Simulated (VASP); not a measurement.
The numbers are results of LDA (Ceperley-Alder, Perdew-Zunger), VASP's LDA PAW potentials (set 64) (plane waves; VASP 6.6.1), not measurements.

VASP input:

### POSCAR
```
GaN
1
    0.0000000000     2.2139198848     2.2139198848
    2.2139198848    -0.0000000000     2.2139198848
    2.2139198848     2.2139198848    -0.0000000000
Ga N
1 1
Direct
  0.0000000000   0.0000000000   0.0000000000
  0.2500000000   0.2500000000   0.2500000000
```

INCAR:
```
SYSTEM = GaN
PREC = Accurate
ENCUT = 620
EDIFF = 1E-6
NELM = 100
ALGO = Normal
LREAL = .FALSE.
LASPH = .TRUE.
ISMEAR = 0
SIGMA = 0.05
LMAXMIX = 4
LWAVE = .FALSE.
LCHARG = .FALSE.
IBRION = 2
ISIF = 3
NSW = 40
EDIFFG = -0.02
PSTRESS = 50
```

KPOINTS:
```
Automatic mesh
0
Gamma
10 10 10
0 0 0
```

POTCAR, in this order: Ga_d N (LDA.64 set). Program: vasp_std.

Q: Estimate the energy per atom (σ→0, without the pV term), band gap (on the k-mesh).

A: 
| Item | Result |
|---|---|
| energy per atom (σ→0) | -6.968 eV/atom |
| band gap (on the k-mesh) | 2.09 eV |

OSZICAR:
```
...
DAV:   7    -0.139647973250E+02    0.22933E-01   -0.31898E-01  1237   0.742E+00    0.169E+00
DAV:   8    -0.139401672369E+02    0.24630E-01   -0.76221E-02  1408   0.392E+00    0.668E-01
DAV:   9    -0.139364093762E+02    0.37579E-02   -0.19031E-02  1778   0.348E+00    0.171E-01
DAV:  10    -0.139363839670E+02    0.25409E-04   -0.21289E-03  1601   0.811E-01    0.485E-02
DAV:  11    -0.139363371622E+02    0.46805E-04   -0.24620E-04  1823   0.316E-01    0.105E-02
DAV:  12    -0.139363386265E+02   -0.14643E-05   -0.18495E-05  1262   0.644E-02    0.423E-03
DAV:  13    -0.139363386484E+02   -0.21890E-07   -0.71682E-07   694   0.868E-03
   1 F= -.13259048E+02 E0= -.13259048E+02  d E =-.132590E+02
```

The compound is GaN in the zinc blende structure, a metastable form; wurtzite is the usual one. It was relaxed first under an external pressure of 5 GPa. With PSTRESS set, F and E0 in the last line of OSZICAR include the pV term (an enthalpy); the energy in the table doesn't.
